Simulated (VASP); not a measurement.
A convergence study with VASP on AlN (zinc blende): one setting is varied, all else stays as given below, so the limit is that of these other settings.

```xyz
2
Lattice="0.0000 2.1900 2.1900 2.1900 0.0000 2.1900 2.1900 2.1900 0.0000" Properties=species:S:1:pos:R:3 pbc="T T T"
Al     0.0000     0.0000     0.0000
N      1.0950     1.0950     1.0950
```

The numbers are results of PBE GGA, VASP's PBE PAW potentials (set 64) (plane waves; VASP), not measurements. The tightest run used: 700 eV cut-off, 20×20×20 Γ-centred mesh, tetrahedra with Blöchl corrections, potentials Al N.

Gaps are read on the run's mesh, which can miss a band edge.

The settings run are 3×3×3 mesh; 4×4×4 mesh; 5×5×5 mesh; 6×6×6 mesh; 7×7×7 mesh; 8×8×8 mesh; 9×9×9 mesh; 10×10×10 mesh; 11×11×11 mesh; 12×12×12 mesh; 13×13×13 mesh; 14×14×14 mesh; 15×15×15 mesh; 16×16×16 mesh; 17×17×17 mesh; 18×18×18 mesh; 19×19×19 mesh; 20×20×20 mesh. From which on does the energy per atom stay within 0.001 eV/atom of the tightest run?

From 6×6×6 mesh on: it is off by 0.0009 there and by no more than 0.001 in any finer run, while 5×5×5 mesh is off by 0.0038.
```json
[
 {"setting": "3×3×3 mesh", "E (eV/atom)": "-7.3247", "pressure (GPa)": "3.14", "gap on the mesh (eV)": "4.076", "irreducible k-points": "4", "difference judged (eV/atom)": "0.0999"},
 {"setting": "4×4×4 mesh", "E (eV/atom)": "-7.4062", "pressure (GPa)": "2.81", "gap on the mesh (eV)": "3.288", "irreducible k-points": "8", "difference judged (eV/atom)": "0.0184"},
 {"setting": "5×5×5 mesh", "E (eV/atom)": "-7.4207", "pressure (GPa)": "2.76", "gap on the mesh (eV)": "3.884", "irreducible k-points": "10", "difference judged (eV/atom)": "0.0038"},
 {"setting": "6×6×6 mesh", "E (eV/atom)": "-7.4237", "pressure (GPa)": "2.76", "gap on the mesh (eV)": "3.312", "irreducible k-points": "16", "difference judged (eV/atom)": "0.0009"},
 {"setting": "7×7×7 mesh", "E (eV/atom)": "-7.4243", "pressure (GPa)": "2.76", "gap on the mesh (eV)": "3.613", "irreducible k-points": "20", "difference judged (eV/atom)": "0.0002"},
 {"setting": "8×8×8 mesh", "E (eV/atom)": "-7.4245", "pressure (GPa)": "2.76", "gap on the mesh (eV)": "3.314", "irreducible k-points": "29", "difference judged (eV/atom)": "0.0001"},
 {"setting": "9×9×9 mesh", "E (eV/atom)": "-7.4246", "pressure (GPa)": "2.76", "gap on the mesh (eV)": "3.497", "irreducible k-points": "35", "difference judged (eV/atom)": "0.0000"},
 {"setting": "10×10×10 mesh", "E (eV/atom)": "-7.4246", "pressure (GPa)": "2.76", "gap on the mesh (eV)": "3.314", "irreducible k-points": "47", "difference judged (eV/atom)": "0.0000"},
 {"setting": "11×11×11 mesh", "E (eV/atom)": "-7.4246", "pressure (GPa)": "2.76", "gap on the mesh (eV)": "3.437", "irreducible k-points": "56", "difference judged (eV/atom)": "0.0000"},
 {"setting": "12×12×12 mesh", "E (eV/atom)": "-7.4246", "pressure (GPa)": "2.77", "gap on the mesh (eV)": "3.314", "irreducible k-points": "72", "difference judged (eV/atom)": "0.0000"},
 {"setting": "13×13×13 mesh", "E (eV/atom)": "-7.4246", "pressure (GPa)": "2.76", "gap on the mesh (eV)": "3.402", "irreducible k-points": "84", "difference judged (eV/atom)": "0.0000"},
 {"setting": "14×14×14 mesh", "E (eV/atom)": "-7.4246", "pressure (GPa)": "2.77", "gap on the mesh (eV)": "3.314", "irreducible k-points": "104", "difference judged (eV/atom)": "0.0000"},
 {"setting": "15×15×15 mesh", "E (eV/atom)": "-7.4246", "pressure (GPa)": "2.76", "gap on the mesh (eV)": "3.381", "irreducible k-points": "120", "difference judged (eV/atom)": "0.0000"},
 {"setting": "16×16×16 mesh", "E (eV/atom)": "-7.4246", "pressure (GPa)": "2.76", "gap on the mesh (eV)": "3.314", "irreducible k-points": "145", "difference judged (eV/atom)": "0.0000"},
 {"setting": "17×17×17 mesh", "E (eV/atom)": "-7.4246", "pressure (GPa)": "2.76", "gap on the mesh (eV)": "3.366", "irreducible k-points": "165", "difference judged (eV/atom)": "0.0000"},
 {"setting": "18×18×18 mesh", "E (eV/atom)": "-7.4246", "pressure (GPa)": "2.76", "gap on the mesh (eV)": "3.314", "irreducible k-points": "195", "difference judged (eV/atom)": "0.0000"},
 {"setting": "19×19×19 mesh", "E (eV/atom)": "-7.4246", "pressure (GPa)": "2.76", "gap on the mesh (eV)": "3.356", "irreducible k-points": "220", "difference judged (eV/atom)": "0.0000"},
 {"setting": "20×20×20 mesh", "E (eV/atom)": "-7.4246", "pressure (GPa)": "2.76", "gap on the mesh (eV)": "3.314", "irreducible k-points": "256", "difference judged (eV/atom)": "0.0000"}
]
```

The compound is AlN in the zinc blende structure, a metastable form; wurtzite is the usual one. The cell was not relaxed at this level.
